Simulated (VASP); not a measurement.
# Si31O (a cell with a defect) in VASP: single point with PBE

Aim: the single point of Si31O (a cell with a defect) with PBE.

Everything below comes from runs of VASP 6.6.1. Logs are shortened: lines on timing, memory, paths and dates and some standing lists are left out, and cuts for length are marked.

## (1) The cell of the first run

The cell holds a defect, 32 atoms: a = 9.400 Å, b = 9.400 Å, c = 9.400 Å, α = 109.47°, β = 109.47°, γ = 109.47°.

## (2) Single point, PBE

File INCAR:

```
SYSTEM = Si31O
PREC     = Accurate       ! precision mode
ENCUT    = 520            ! plane-wave cutoff, eV
EDIFF    = 1E-7           ! SCF threshold, eV
ISMEAR   = 0              ! smearing method
SIGMA    = 0.01           ! smearing width, eV
LREAL    = Auto         
LASPH    = .TRUE.         ! aspherical terms in the spheres
NELM     = 80             ! most SCF steps
ALGO     = Normal         ! electronic algorithm
ISIF     = 2              ! what is computed and relaxed
LWAVE    = .FALSE.        ! write WAVECAR
LCHARG   = .FALSE.        ! write CHGCAR
GGA      = PE             ! functional
NBANDS   = 87             ! bands
LUSENCCL = .FALSE.
```

File KPOINTS:

```
regular mesh
0
G
  2 2 2
  0 0 0
```

File POSCAR:

```
Si31O
1.0
   -5.4271200000      5.4271200000      5.4271200000
    5.4271200000     -5.4271200000      5.4271200000
    5.4271200000      5.4271200000     -5.4271200000
O Si
1 31
Direct
    0.7500000000      0.7500000000      0.7500000000
   -0.0037980640     -0.0037980640      0.2409055833
    0.2500000000      0.2500000000      0.7500000000
    0.5052963528      0.5052963528      0.2590944167
   -0.0037980640      0.2409055833     -0.0037980640
    0.2590944167      0.5052963528      0.5052963528
    0.5037980640      0.7500000000     -0.0052963528
    0.7500000000     -0.0052963528      0.5037980640
    0.2500000000      0.7500000000      0.2500000000
    0.5037980640     -0.0052963528      0.7500000000
    0.7500000000      0.2500000000      0.2500000000
   -0.0052963528      0.5037980640      0.7500000000
    0.5052963528      0.2590944167      0.5052963528
    0.7500000000      0.5037980640     -0.0052963528
   -0.0052963528      0.7500000000      0.5037980640
    0.2409055833     -0.0037980640     -0.0037980640
    0.5232549124      0.5232549124      0.5232549124
    0.7500000000      0.7500000000     -0.0232549124
   -0.0022255206     -0.0022255206      0.4951619188
    0.2526125606      0.2526125606      0.0048380812
    0.7500000000     -0.0232549124      0.7500000000
    0.0048380812      0.2526125606      0.2526125606
    0.2473874394      0.5022255206      0.7500000000
    0.5022255206      0.7500000000      0.2473874394
   -0.0022255206      0.4951619188     -0.0022255206
    0.2473874394      0.7500000000      0.5022255206
    0.4951619188     -0.0022255206     -0.0022255206
    0.7500000000      0.2473874394      0.5022255206
    0.2526125606      0.0048380812      0.2526125606
    0.5022255206      0.2473874394      0.7500000000
    0.7500000000      0.5022255206      0.2473874394
   -0.0232549124      0.7500000000      0.7500000000
```

Potentials or basis: VASP PAW PBE potentials, release 64 (O, Si).

The run is started by

```bash
$ cat potpaw_PBE.64/O/POTCAR potpaw_PBE.64/Si/POTCAR > POTCAR
$ mpirun -np 1 vasp_std > vasp.out
```

OUTCAR:

```text
SYSTEM = Si31O
   PREC = Accurate
   ENCUT = 520
   EDIFF = 1E-7
   ISMEAR = 0
   LREAL = Auto
   LASPH = .TRUE.
   NELM = 80
   ISIF = 2
   GGA = PE

 ion  position               nearest neighbor table
   1  0.750  0.750  0.750-  17 2.13  18 2.13  21 2.13  32 2.13
   2  0.996  0.996  0.241-  22 2.35  29 2.35  18 2.38  19 2.38
   3  0.250  0.250  0.750-  19 2.38  23 2.38  30 2.38  20 2.38
   4  0.505  0.505  0.259-  24 2.35  31 2.35  17 2.38  20 2.38
   5  0.996  0.241  0.996-  20 2.35  22 2.35  21 2.38  25 2.38
   6  0.259  0.505  0.505-  23 2.35  26 2.35  17 2.38  22 2.38
[... 24 lines left out ...]
  31  0.750  0.502  0.247-   4 2.35  15 2.35  11 2.38  14 2.38
  32  0.977  0.750  0.750-   1 2.13  12 2.38  15 2.38  16 2.38

  LATTYP: Found a body centered cubic cell.
 ALAT       =    10.8542400000

  Lattice vectors:

 A1 = (  -5.4271200000,   5.4271200000,   5.4271200000)
 A2 = (   5.4271200000,  -5.4271200000,   5.4271200000)
 A3 = (   5.4271200000,   5.4271200000,  -5.4271200000)

Analysis of symmetry for initial positions (statically):
=====================================================================
 Subroutine PRICEL returns:
 Original cell was already a primitive cell.

 Routine SETGRP: Setting up the symmetry group for a
 body centered cubic supercell.

 Subroutine GETGRP returns: Found 24 space group operations
 (whereof  6 operations were pure point group operations)
 out of a pool of 48 trial point group operations.

The static configuration has the point symmetry C_3v.
 The point group associated with its full space group is T_d .

Analysis of symmetry for dynamics (positions and initial velocities):
=====================================================================
 Subroutine PRICEL returns:
 Original cell was already a primitive cell.

 Routine SETGRP: Setting up the symmetry group for a
 body centered cubic supercell.

 Subroutine GETGRP returns: Found 24 space group operations
 (whereof  6 operations were pure point group operations)
 out of a pool of 48 trial point group operations.

The dynamic configuration has the point symmetry C_3v.
 The point group associated with its full space group is T_d .

 Subroutine INISYM returns: Found 24 space group operations
 (whereof  6 operations are pure point group operations),
 and found     1 'primitive' translations

----------------------------------------------------------------------------------------

                                     Primitive cell

  volume of cell :     639.3936

  direct lattice vectors                    reciprocal lattice vectors
    -5.427120000  5.427120000  5.427120000     0.000000000  0.092129896  0.092129896
     5.427120000 -5.427120000  5.427120000     0.092129896  0.000000000  0.092129896
     5.427120000  5.427120000 -5.427120000     0.092129896  0.092129896  0.000000000

  length of vectors
     9.400047579  9.400047579  9.400047579     0.130291348  0.130291348  0.130291348

  position of ions in fractional coordinates (direct lattice)
     0.750000000  0.750000000  0.750000000
     0.996201936  0.996201936  0.240905583
     0.250000000  0.250000000  0.750000000
     0.505296353  0.505296353  0.259094417
     0.996201936  0.240905583  0.996201936
     0.259094417  0.505296353  0.505296353
[... 24 lines left out ...]
     0.750000000  0.502225521  0.247387439
     0.976745088  0.750000000  0.750000000

  ion indices of the primitive-cell ions
   primitive index   ion index
                 1           1
                 2           2
                 3           3
                 4           4
                 5           5
                 6           6
[... 24 lines left out ...]
                31          31
                32          32

----------------------------------------------------------------------------------------

 KPOINTS: regular mesh

Automatic generation of k-mesh.
 Grid dimensions read from file:
 generate k-points for:    2    2    2

 Generating k-lattice:

  Cartesian coordinates                     Fractional coordinates (reciprocal lattice)
     0.000000000  0.046064948  0.046064948     0.500000000  0.000000000  0.000000000
     0.046064948  0.000000000  0.046064948     0.000000000  0.500000000  0.000000000
     0.046064948  0.046064948  0.000000000     0.000000000  0.000000000  0.500000000

  Length of vectors
     0.065145674  0.065145674  0.065145674

  Shift w.r.t. Gamma in fractional coordinates (k-lattice)
     0.000000000  0.000000000  0.000000000

 Subroutine IBZKPT returns following result:
 ===========================================

 Found      3 irreducible k-points:

 Following reciprocal coordinates:
            Coordinates               Weight
  0.000000  0.000000  0.000000      1.000000
  0.500000  0.000000  0.000000      6.000000
  0.500000  0.500000  0.500000      1.000000
   k-points           NKPTS =      3   k-points in BZ     NKDIM =      3   number of bands    NBANDS=     87
   number of dos      NEDOS =    301   number of ions     NIONS =     32
   total plane-waves  NPLWV = 343000
   dimension x,y,z NGX =    70 NGY =   70 NGZ =   70
   dimension x,y,z NGXF=   140 NGYF=  140 NGZF=  140
   ions per type =               1  31
   NGX,Y,Z   is equivalent  to a cutoff of  12.38, 12.38, 12.38 a.u.
   NGXF,Y,Z  is equivalent  to a cutoff of  24.76, 24.76, 24.76 a.u.
 SYSTEM =  Si31O
   PREC   = accura    normal or accurate (medium, high low for compatibility)
   ISTART =      0    job   : 0-new  1-cont  2-samecut
   ICHARG =      2    charge: 1-file 2-atom 10-const
   ISPIN  =      1    spin polarized calculation?
   LNONCOLLINEAR =      F non collinear calculations
   LSORBIT =      F    spin-orbit coupling
   LASPH  =      T    aspherical Exc in radial PAW
   ENCUT  =  520.0 eV  38.22 Ry    6.18 a.u.  17.48 17.48 17.48*2*pi/ulx,y,z
   NELM   =     80;   NELMIN=  2; NELMDL= -5     # of ELM steps
   EDIFF  = 0.1E-06   stopping-criterion for ELM
   LREAL  =      T    real-space projection
   EDIFFG = 0.1E-05   stopping-criterion for IOM
   NSW    =      0    number of steps for IOM
   IBRION =     -1    ionic relax: 0-MD 1-quasi-New 2-CG
   NFREE  =      0    steps in history (QN), initial steepest desc. (CG)
   ISIF   =      2    stress and relaxation
   ISYM   =      2    0-nonsym 1-usesym 2-fastsym
   POTIM  = 0.5000    time-step for ionic-motion
   TEBEG  =    0.0;   TEEND  =   0.0 temperature during run
   PSTRESS=    0.0 pullay stress
   NELECT =     130.0000    total number of electrons
   NUPDOWN=      -1.0000    fix difference up-down
   EMIN   =  10.00;   EMAX   =-10.00  energy-range for DOS
   EFERMI =   0.00;   METHOD = LEGACY
   ISMEAR =     0;   SIGMA  =   0.01  broadening in eV -4-tet -1-fermi 0-gaus
   EFERMI_NEDOS =   21; number of points for ismear=-14 and -15
   IALGO  =     38    algorithm
   IMIX   =      4    mixing-type and parameters
     AMIX     =   0.40;   BMIX     =  1.00
     AMIX_MAG =   1.60;   BMIX_MAG =  1.00
  volume/ion in A,a.u.               =      19.98       134.84
  Fermi-wavevector in a.u.,A,eV,Ry     =   0.962646  1.819137 12.608342  0.926687
  Thomas-Fermi vector in A             =   2.092123
   LORBIT       =      0    0 simple, 1 ext, 2 COOP (PROOUT), +10 PAW based schemes
   GGA     = PE    functional components
   LHFCALC =     F    Hartree Fock is set to
   AEXX    =    0.0000 exact exchange contribution
   IVDW    =     0    specifies the selected vdW correction
   LEPSILON=     F    determine dielectric tensor
   LRPA    =     F    only Hartree local field effects (RPA)
 non-spin polarized calculation
 Gauss-broadening in eV      SIGMA  =   0.01
  energy-cutoff  :      520.00
  volume of cell :      639.39
 maximum number of plane-waves:     17309
 NGX is ok and might be reduce to    70
   NGX = 35   NGY = 35   NGZ = 35

 number of electron     130.0000004 magnetization

 Free energy of the ion-electron system (eV)
  ---------------------------------------------------
  ext. energy  EPLUGINS =         0.00000000
  ---------------------------------------------------
  free energy    TOTEN  =      -173.08387372 eV

  energy without entropy =     -173.08387372  energy(sigma->0) =     -173.08387372

 E-fermi :   5.7805     XC(G=0):  -9.3894

 val. band max:        5.6857114051   @ k =   0.5000   0.0000   0.0000
 cond. band min:       6.3891490283   @ k =   0.0000   0.0000   0.0000
 fundamental gap:      0.7034376232
 Fermi energy:         5.7805127711

 k-point     1 :       0.0000    0.0000    0.0000
  band No.  band energies     occupation
      1     -14.2466      2.00000
      2      -6.0917      2.00000
      3      -4.3123      2.00000
      4      -4.3123      2.00000
      5      -4.3123      2.00000
      6      -4.1764      2.00000
[... 69 lines left out ...]
     76       8.0997      0.00000
     77       8.0997      0.00000

 k-point     2 :       0.5000    0.0000    0.0000
  band No.  band energies     occupation
      1     -14.2465      2.00000
      2      -5.6609      2.00000
      3      -5.5052      2.00000
      4      -4.7301      2.00000
      5      -4.6615      2.00000
      6      -4.6420      2.00000
[... 69 lines left out ...]
     76       8.0987      0.00000
     77       8.1539      0.00000

 k-point     3 :       0.5000    0.5000    0.5000
  band No.  band energies     occupation
      1     -14.2464      2.00000
      2      -5.1607      2.00000
      3      -5.1606      2.00000
      4      -5.1606      2.00000
      5      -5.0771      2.00000
      6      -5.0771      2.00000
[... 69 lines left out ...]
     76       7.7025      0.00000
     77       7.7025      0.00000
 [bands above 77 left out]

------------------------ aborting loop because EDIFF is reached ----------------------------------------

  FORCE on cell =-STRESS in cart. coord.  units (eV):
  Direction    XX          YY          ZZ          XY          YZ          ZX
  --------------------------------------------------------------------------------------
  -------------------------------------------------------------------------------------
  Total       -2.7822056     -2.7822056     -2.7822056      0.0000000      0.0000000      0.0000000
  in kB       -6.9715853     -6.9715853     -6.9715853      0.0000000      0.0000000      0.0000000
  external PRESSURE =      -6.9715853 kB  Pullay stress =       0.0000000 kB

 VOLUME and BASIS-vectors are now :
 -----------------------------------------------------------------------------
  energy-cutoff  :      520.00
  volume of cell :      639.39
      direct lattice vectors                 reciprocal lattice vectors
    -5.427120000  5.427120000  5.427120000     0.000000000  0.092129896  0.092129896
     5.427120000 -5.427120000  5.427120000     0.092129896  0.000000000  0.092129896
     5.427120000  5.427120000 -5.427120000     0.092129896  0.092129896  0.000000000

 POSITION                                       TOTAL-FORCE (eV/Angst)
 -----------------------------------------------------------------------------------
      4.07034      4.07034      4.07034         0.000000     -0.000000      0.000000
      1.30742      1.30742      9.50559         0.001488      0.001488     -0.000411
      4.07034      4.07034     -1.35678         0.000000     -0.000000      0.000000
      1.40614      1.40614      4.07847        -0.001488     -0.001488     -0.000411
      1.30742      9.50559      1.30742         0.001488     -0.000411      0.001488
      4.07847      1.40614      1.40614        -0.000411     -0.001488     -0.001488
[... 24 lines left out ...]
     -0.00210      2.68730      5.45338         0.000764     -0.000113      0.000113
      2.83977      5.30091      5.30091        -0.009785      0.009785      0.009785
 -----------------------------------------------------------------------------------
    total drift:                                0.000002      0.000002      0.000003

  FREE ENERGIE OF THE ION-ELECTRON SYSTEM (eV)
  ---------------------------------------------------
  free  energy   TOTEN  =      -173.0838737193 eV

  energy  without entropy=     -173.0838737193  energy(sigma->0) =     -173.08387372
```

Wall time 65 s (1 × NVIDIA H100 80GB with 1 thread of AMD EPYC 7R13 (Zen 3), shared host); peak memory 1.5 GiB.

Results:

| Item | Value |
| --- | --- |
| Free energy | -173.0839 eV |
| Pressure | -0.7 GPa |
| Largest force | 0.017 eV/Å |
| Band gap on the k mesh | 0.70 eV |

Forces on the atoms (eV/Å):
```
O    0.000  0.000  0.000
Si   0.001  0.001  0.000
Si   0.000  0.000  0.000
Si  -0.001 -0.001  0.000
Si   0.001  0.000  0.001
Si   0.000 -0.001 -0.001
Si   0.001  0.000 -0.001
Si   0.000 -0.001  0.001
Si   0.000  0.000  0.000
Si   0.001 -0.001  0.000
Si   0.000  0.000  0.000
Si  -0.001  0.001  0.000
Si  -0.001  0.000 -0.001
Si   0.000  0.001 -0.001
Si  -0.001  0.000  0.001
Si   0.000  0.001  0.001
Si  -0.010 -0.010 -0.010
Si   0.010  0.010 -0.010
Si   0.000  0.000 -0.001
Si   0.000  0.000 -0.001
Si   0.010 -0.010  0.010
Si  -0.001  0.000  0.000
Si   0.000  0.000  0.001
Si   0.000  0.001  0.000
Si   0.000 -0.001  0.000
Si   0.000  0.001  0.000
Si  -0.001  0.000  0.000
Si   0.001  0.000  0.000
Si   0.000 -0.001  0.000
Si   0.000  0.000  0.001
Si   0.001  0.000  0.000
Si  -0.010  0.010  0.010
```

Levels at points of the mesh, in eV from the valence-band top:
| k point | band 61 | band 62 | band 63 | band 64 | band 65 | band 66 | band 67 | band 68 | band 69 | band 70 |
| --- | --- | --- | --- | --- | --- | --- | --- | --- | --- | --- |
| (0.00, 0.00, 0.00) | -1.20 | -0.68 | -0.19 | -0.19 | -0.19 | 0.70 | 0.70 | 0.73 | 0.73 | 0.73 |
| (0.50, 0.00, 0.00) | -1.50 | -1.48 | -0.84 | -0.22 | 0.00 | 0.89 | 1.29 | 1.42 | 1.42 | 1.54 |
| (0.50, 0.50, 0.50) | -1.17 | -1.17 | -1.09 | -1.09 | -0.50 | 1.04 | 1.04 | 1.04 | 1.20 | 1.20 |
